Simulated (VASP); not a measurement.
Here is a VASP 6.6.1 calculation.

INCAR

```
SYSTEM = LaSeI
PREC = Accurate ; ENCUT = 520
EDIFF = 1E-6 ; ISMEAR = 0
SIGMA = 0.02 ; LREAL = .False.
LASPH = .True. ; NELM = 80
ALGO = Fast ; ISIF = 2
LWAVE = .False. ; LCHARG = .False.
LDIPOL = .True. ; IDIPOL = 3
DIPOL = 0.5 0.5 0.500 ; GGA = PE
IVDW = 12 ; NBANDS = 19
```

Contents of KPOINTS:

```
Automatic mesh
0
Gamma
  6 6 1
  0 0 0
```

POSCAR

```
LaSeI
1.0
    4.5980863986      0.0000000000      0.0000000000
   -2.2990431993      3.9039800294      0.0000000000
    0.0000000000      0.0000000000     32.0000000000
La Se I
1 1 1
Direct
   -0.0005227167     -0.0010454335      0.5087042991
    0.3354655107      0.6709310215      0.5469973987
    0.6650572060      0.3301144120      0.4442983023
```

Potentials or basis: VASP PAW PBE potentials, release 64 (La, Se, I).

The run is started by

```sh
$ cat potpaw_PBE.64/La/POTCAR potpaw_PBE.64/Se/POTCAR potpaw_PBE.64/I/POTCAR > POTCAR
$ mpirun -np 1 vasp_std > vasp.out
```

(1) What does it give for the dispersion energy per atom?

(2) Estimate the largest force.

(3) Predict the band gap on the k mesh.

## Answers

(1) -0.209 eV.

(2) 0.009 eV/Å.

(3) 3.09 eV, indirect (least direct gap 3.14 eV).

Caveat: spin-orbit coupling is left out, which moves the levels of the heavy elements.

The PBE+D3(BJ) single point behind this (3 atoms in its input) took 11 min on one MPI rank of Intel Xeon Platinum 8488C (Sapphire Rapids). The host was shared with other jobs, which can slow a run.
